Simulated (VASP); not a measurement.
Level of theory: r2SCAN meta-GGA, VASP's PBE PAW potentials (set 64) (plane waves; VASP).

VASP ran on this input.

**POSCAR**
```
W2C
1
    2.9978483863     0.0000000000     0.0000000000
   -1.4989241931     2.5962130171     0.0000000000
   -0.0000000000    -0.0000000000     4.7555796631
C W
1 2
Direct
  0.0000000000   0.0000000000   0.0000000000
  0.3333330000   0.6666670000   0.2565698923
  0.6666670000   0.3333330000   0.7434301077
```

KPOINTS:
```
Automatic mesh
0
Gamma
11 11 6
0 0 0
```

### INCAR
```
SYSTEM = W2C
PREC = Accurate; ENCUT = 520; LREAL = F
LASPH = T
EDIFF = 1E-6; NELM = 100; ALGO = Normal
LMAXMIX = 6; LMIXTAU = T
ISMEAR = 1; SIGMA = 0.1
METAGGA = R2SCAN
IBRION = 2; NSW = 60; ISIF = 3
EDIFFG = -0.02
LWAVE = F; LCHARG = F
```

POTCAR, in this order: C W_sv (PBE.64 set). Program: vasp_std.

What VASP printed:

File OSZICAR:
```
...
DAV:   9    -0.112353865011E+03   -0.31893E-05   -0.22849E-05  3980   0.454E-02    0.127E-02
DAV:  10    -0.112353870438E+03   -0.54269E-05   -0.73036E-06  3376   0.342E-02    0.543E-03
DAV:  11    -0.112353865659E+03    0.47790E-05   -0.45613E-06  2784   0.240E-02    0.254E-03
DAV:  12    -0.112353868443E+03   -0.27840E-05   -0.53926E-07  1756   0.903E-03    0.110E-03
DAV:  13    -0.112353865868E+03    0.25744E-05   -0.28485E-07  1744   0.548E-03    0.329E-04
DAV:  14    -0.112353867453E+03   -0.15842E-05   -0.89962E-08  1740   0.276E-03    0.223E-04
DAV:  15    -0.112353867204E+03    0.24853E-06   -0.14269E-08  1716   0.103E-03
   2 F= -.11235387E+03 E0= -.11235408E+03  d E =0.267683E-01
       N       E                     dE             d eps       ncg     rms          rms(c)
DAV:   1    -0.112678624715E+03   -0.32476E+00   -0.92483E+00  3388   0.368E+01    0.646E+00
DAV:   2    -0.112446313571E+03    0.23231E+00   -0.71551E-01  3400   0.876E+00    0.171E+00
DAV:   3    -0.112403566203E+03    0.42747E-01   -0.12399E-01  3988   0.343E+00    0.874E-01
DAV:   4    -0.112397482810E+03    0.60834E-02   -0.15878E-02  3768   0.112E+00    0.355E-01
DAV:   5    -0.112395447531E+03    0.20353E-02   -0.19512E-02  3480   0.133E+00    0.197E-01
DAV:   6    -0.112402186414E+03   -0.67389E-02   -0.35584E-03  3608   0.549E-01    0.107E-01
DAV:   7    -0.112402456798E+03   -0.27038E-03   -0.62879E-04  3852   0.218E-01    0.273E-02
DAV:   8    -0.112402476353E+03   -0.19555E-04   -0.14957E-04  3888   0.104E-01    0.115E-02
DAV:   9    -0.112402482080E+03   -0.57265E-05   -0.54867E-06  3164   0.217E-02    0.799E-03
DAV:  10    -0.112402479031E+03    0.30489E-05   -0.77113E-07  1840   0.109E-02    0.265E-03
DAV:  11    -0.112402485030E+03   -0.59993E-05   -0.97131E-07  1804   0.873E-03    0.112E-03
DAV:  12    -0.112402484455E+03    0.57519E-06   -0.14984E-07  1732   0.398E-03
   3 F= -.11240248E+03 E0= -.11240230E+03  d E =-.218489E-01
       N       E                     dE             d eps       ncg     rms          rms(c)
DAV:   1    -0.112555855955E+03   -0.15337E+00   -0.83116E+00  3376   0.319E+01    0.280E+00
DAV:   2    -0.112445029178E+03    0.11083E+00   -0.41666E-01  3524   0.616E+00    0.140E+00
DAV:   3    -0.112413249002E+03    0.31780E-01   -0.86400E-02  4056   0.343E+00    0.409E-01
DAV:   4    -0.112414510744E+03   -0.12617E-02   -0.12699E-02  3688   0.115E+00    0.150E-01
DAV:   5    -0.112415800600E+03   -0.12899E-02   -0.43383E-03  3528   0.728E-01    0.958E-02
DAV:   6    -0.112416072552E+03   -0.27195E-03   -0.64511E-04  3780   0.277E-01    0.337E-02
DAV:   7    -0.112416149462E+03   -0.76910E-04   -0.12205E-04  3836   0.985E-02    0.917E-03
DAV:   8    -0.112416148083E+03    0.13789E-05   -0.43343E-05  3572   0.700E-02    0.418E-03
DAV:   9    -0.112416149428E+03   -0.13445E-05   -0.89257E-07  2388   0.107E-02    0.264E-03
DAV:  10    -0.112416148529E+03    0.89879E-06   -0.50907E-07  1820   0.896E-03
   4 F= -.11241615E+03 E0= -.11241622E+03  d E =-.136641E-01
       N       E                     dE             d eps       ncg     rms          rms(c)
DAV:   1    -0.112431900285E+03   -0.15751E-01   -0.68901E-01  3368   0.917E+00    0.824E-01
DAV:   2    -0.112422184055E+03    0.97162E-02   -0.34716E-02  3560   0.179E+00    0.398E-01
DAV:   3    -0.112419388133E+03    0.27959E-02   -0.75003E-03  4008   0.960E-01    0.124E-01
DAV:   4    -0.112419454046E+03   -0.65913E-04   -0.12254E-03  3704   0.358E-01    0.411E-02
DAV:   5    -0.112419601738E+03   -0.14769E-03   -0.46607E-04  3532   0.236E-01    0.274E-02
DAV:   6    -0.112419636445E+03   -0.34707E-04   -0.56522E-05  3816   0.798E-02    0.966E-03
DAV:   7    -0.112419641811E+03   -0.53656E-05   -0.11948E-05  3780   0.309E-02    0.286E-03
DAV:   8    -0.112419644702E+03   -0.28911E-05   -0.40850E-06  2820   0.218E-02    0.103E-03
DAV:   9    -0.112419644542E+03    0.15970E-06   -0.12102E-07  1736   0.457E-03
   5 F= -.11241964E+03 E0= -.11241979E+03  d E =-.171601E-01
       N       E                     dE             d eps       ncg     rms          rms(c)
DAV:   1    -0.112399708092E+03    0.19937E-01   -0.13287E+00  3724   0.212E+01    0.104E+00
DAV:   2    -0.112421420355E+03   -0.21712E-01   -0.22731E-01  3360   0.427E+00    0.351E-01
DAV:   3    -0.112421159045E+03    0.26131E-03   -0.66573E-03  4428   0.893E-01    0.777E-02
DAV:   4    -0.112421277070E+03   -0.11803E-03   -0.44761E-04  3512   0.194E-01    0.384E-02
DAV:   5    -0.112421301477E+03   -0.24407E-04   -0.14169E-04  3848   0.100E-01    0.173E-02
DAV:   6    -0.112421288996E+03    0.12482E-04   -0.34959E-05  3544   0.605E-02    0.937E-03
DAV:   7    -0.112421297768E+03   -0.87719E-05   -0.62980E-06  3468   0.255E-02    0.497E-03
DAV:   8    -0.112421293354E+03    0.44136E-05   -0.30050E-06  2748   0.230E-02    0.107E-03
DAV:   9    -0.112421295393E+03   -0.20388E-05   -0.32047E-07  1752   0.827E-03    0.707E-04
DAV:  10    -0.112421294531E+03    0.86137E-06   -0.10800E-07  1704   0.349E-03
   6 F= -.11242129E+03 E0= -.11242144E+03  d E =-.164999E-02
       N       E                     dE             d eps       ncg     rms          rms(c)
DAV:   1    -0.112419234307E+03    0.20611E-02   -0.19975E-01  3740   0.823E+00    0.407E-01
DAV:   2    -0.112422483098E+03   -0.32488E-02   -0.34393E-02  3360   0.166E+00    0.134E-01
DAV:   3    -0.112422429228E+03    0.53871E-04   -0.99658E-04  4436   0.343E-01    0.309E-02
DAV:   4    -0.112422450112E+03   -0.20884E-04   -0.64763E-05  3516   0.737E-02    0.151E-02
DAV:   5    -0.112422443516E+03    0.65965E-05   -0.19325E-05  3836   0.368E-02    0.608E-03
DAV:   6    -0.112422447154E+03   -0.36385E-05   -0.55389E-06  2836   0.252E-02    0.311E-03
DAV:   7    -0.112422444338E+03    0.28164E-05   -0.11309E-06  1832   0.109E-02    0.138E-03
DAV:   8    -0.112422446329E+03   -0.19907E-05   -0.49516E-07  1736   0.956E-03    0.586E-04
DAV:   9    -0.112422445412E+03    0.91633E-06   -0.79711E-08  1692   0.406E-03
   7 F= -.11242245E+03 E0= -.11242259E+03  d E =-.280087E-02
       N       E                     dE             d eps       ncg     rms          rms(c)
DAV:   1    -0.112436645351E+03   -0.14199E-01   -0.59319E-01  3756   0.108E+01    0.160E+00
DAV:   2    -0.112424745946E+03    0.11899E-01   -0.54329E-02  3368   0.232E+00    0.399E-01
DAV:   3    -0.112421885367E+03    0.28606E-02   -0.83351E-03  3824   0.871E-01    0.194E-01
DAV:   4    -0.112421828105E+03    0.57262E-04   -0.50814E-04  3724   0.232E-01    0.133E-01
DAV:   5    -0.112421606044E+03    0.22206E-03   -0.51897E-04  3528   0.212E-01    0.285E-02
DAV:   6    -0.112421830943E+03   -0.22490E-03   -0.12868E-04  3460   0.110E-01    0.145E-02
DAV:   7    -0.112421823120E+03    0.78226E-05   -0.10566E-05  4016   0.354E-02    0.403E-03
DAV:   8    -0.112421830275E+03   -0.71544E-05   -0.26549E-06  2740   0.158E-02    0.120E-03
DAV:   9    -0.112421830253E+03    0.21071E-07   -0.18544E-07  1708   0.554E-03
   8 F= -.11242183E+03 E0= -.11242198E+03  d E =0.615159E-03
       N       E                     dE             d eps       ncg     rms          rms(c)
DAV:   1    -0.112428376790E+03   -0.65465E-02   -0.21984E-01  3748   0.653E+00    0.990E-01
DAV:   2    -0.112423923772E+03    0.44530E-02   -0.20029E-02  3368   0.142E+00    0.244E-01
DAV:   3    -0.112422897269E+03    0.10265E-02   -0.31279E-03  3804   0.538E-01    0.123E-01
DAV:   4    -0.112422844237E+03    0.53032E-04   -0.19224E-04  3728   0.142E-01    0.837E-02
DAV:   5    -0.112422842134E+03    0.21026E-05   -0.19558E-04  3536   0.130E-01    0.174E-02
DAV:   6    -0.112422884628E+03   -0.42494E-04   -0.48026E-05  3456   0.667E-02    0.877E-03
DAV:   7    -0.112422887688E+03   -0.30593E-05   -0.38094E-06  3092   0.214E-02    0.229E-03
DAV:   8    -0.112422885129E+03    0.25582E-05   -0.85516E-07  1720   0.948E-03    0.536E-04
DAV:   9    -0.112422885326E+03   -0.19634E-06   -0.14355E-07  1684   0.383E-03
   9 F= -.11242289E+03 E0= -.11242304E+03  d E =-.439914E-03
```

**OUTCAR**
```
------------------------ aborting loop because EDIFF is reached ----------------------------------------
  FORCE on cell =-STRESS in cart. coord.  units (eV):
  Direction    XX          YY          ZZ          XY          YZ          ZX
  --------------------------------------------------------------------------------------
  Total       -0.0151143     -0.0151143      0.0214893     -0.0000000      0.0000000      0.0000000
  in kB       -0.6437887     -0.6437888      0.9153269     -0.0000000      0.0000000      0.0000000
  external PRESSURE =      -0.1240835 kB  Pullay stress =       0.0000000 kB
  volume of cell :       37.61
      direct lattice vectors                 reciprocal lattice vectors
     3.054745912  0.000000000  0.000000000     0.327359469  0.189001066  0.000000000
    -1.527372956  2.645487729 -0.000000000    -0.000000000  0.378002131  0.000000000
    -0.000000000 -0.000000000  4.654523744    -0.000000000  0.000000000  0.214844752
 POSITION                                       TOTAL-FORCE (eV/Angst)
 -----------------------------------------------------------------------------------
     -0.00000      0.00000      0.00000         0.000000      0.000000      0.000000
     -0.00000      1.76366      1.18289         0.000000     -0.000000     -0.000556
      1.52737      0.88183      3.47163        -0.000000      0.000000      0.000556
 -----------------------------------------------------------------------------------
    total drift:                                0.000000     -0.000000      0.000000
  FREE ENERGIE OF THE ION-ELECTRON SYSTEM (eV)
  ---------------------------------------------------
  free  energy   TOTEN  =      -112.4228853258 eV

  energy  without entropy=     -112.4233351170  energy(sigma->0) =     -112.42303526

 reached required accuracy - stopping structural energy minimisation
```
(Selected blocks of OUTCAR.)

File CONTCAR:
```
W2C
   1.00000000000000
     3.0547459117494080    0.0000000000010976    0.0000000000000000
    -1.5273729558228046    2.6454877285495275   -0.0000000000000000
    -0.0000000000000000   -0.0000000000000000    4.6545237440456013
  C               W
     1     2
Direct
     0.0000000000000000    0.0000000000000000    0.0000000000000000
     0.3333330000000032    0.6666669999999968    0.2541377525324693
     0.6666669999999968    0.3333330000000032    0.7458622474675306
```

The structure was generated: W2C was put into the CdI2 type (P-3m1), which need not be its known phase. This run relaxes it. Symmetry was kept, so distortions that lower it aren't found. The start is the result of an earlier pass.
